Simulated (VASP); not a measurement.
VASP 6.6.1 run: Na$_{3}$Sb

INCAR

```
LASPH = .TRUE.
GGA = CA
IBRION = -1
PREC = Medium
ENCUT = 520
LCHARG = .FALSE.
NSW = 0
LWAVE = .FALSE.
SIGMA = 0.2
LREAL = .FALSE.
NBANDS = 21
NELM = 120
ISMEAR = -5
EDIFF = 1E-7
ISIF = 2
```

KPOINTS

```
KPOINTS created by Atomic Simulation Environment
0
Gamma
6 6 6
0 0 0
```

POSCAR

```
Na Sb
 1.0000000000000000
     0.0000000000000000    3.7308466765345996    3.7308466765345996
     3.7308466765345996   -0.0000000000000000    3.7308466765345996
     3.7308466765345996    3.7308466765345996   -0.0000000000000000
 Na  Sb
   3   1
Cartesian
  1.8654233382673002  1.8654233382673002  1.8654233382673002
  5.5962700148018998  5.5962700148018989  5.5962700148018989
  3.7308466765346004  3.7308466765346004  3.7308466765346004
 -0.0000000000000000  0.0000000000000000 -0.0000000000000000
```

The recommended LDA PAW datasets give the neutral cell 26 valence electrons.

Command

```
mpirun -np 1 vasp_std
```

Task: How does this run end, and what does it give?

Result: It converged. Results: gap between bands v and c on the k mesh 0.37 eV; least direct gap on the k mesh 0.37 eV; pressure -1.4 GPa. Band v is the last that the valence electrons fill when counted band by band, and c is the next.

OSZICAR

```
N       E                     dE             d eps       ncg     rms          rms(c)
DAV:   1     0.205122860373E+03    0.20512E+03   -0.13326E+04   680   0.124E+03
DAV:   2     0.825872666408E+00   -0.20430E+03   -0.20054E+03   702   0.342E+02
DAV:   3    -0.111645376340E+02   -0.11990E+02   -0.11917E+02   775   0.952E+01
DAV:   4    -0.114181955753E+02   -0.25366E+00   -0.25354E+00   777   0.134E+01
DAV:   5    -0.114258000882E+02   -0.76045E-02   -0.76044E-02   856   0.240E+00    0.285E+00
DAV:   6    -0.110270606706E+02    0.39874E+00   -0.65272E-01   707   0.556E+00    0.140E+00
DAV:   7    -0.109539292420E+02    0.73131E-01   -0.27523E-01   787   0.208E+00    0.659E-01
DAV:   8    -0.109474137238E+02    0.65155E-02   -0.23933E-02   687   0.126E+00    0.116E-01
DAV:   9    -0.109468326938E+02    0.58103E-03   -0.29530E-03   745   0.441E-01    0.410E-02
DAV:  10    -0.109468450645E+02   -0.12371E-04   -0.18157E-04   796   0.905E-02    0.445E-02
DAV:  11    -0.109468428991E+02    0.21653E-05   -0.82087E-06   804   0.196E-02    0.827E-03
DAV:  12    -0.109468400520E+02    0.28471E-05   -0.11842E-05   819   0.338E-02    0.103E-03
DAV:  13    -0.109468400820E+02   -0.30015E-07   -0.40428E-07   629   0.353E-03
   1 F= -.10946840E+02 E0= -.10946840E+02  d E =0.000000E+00
```

On sound settings LDA gives a gap of 0.37 eV on its mesh and a pressure of -1.4 GPa for the intended cell.

The VASP run behind this (4 atoms in its input) needed 15 s of wall time on one MPI rank of Intel Xeon Platinum 8488C. The host was shared, so the time is rough.
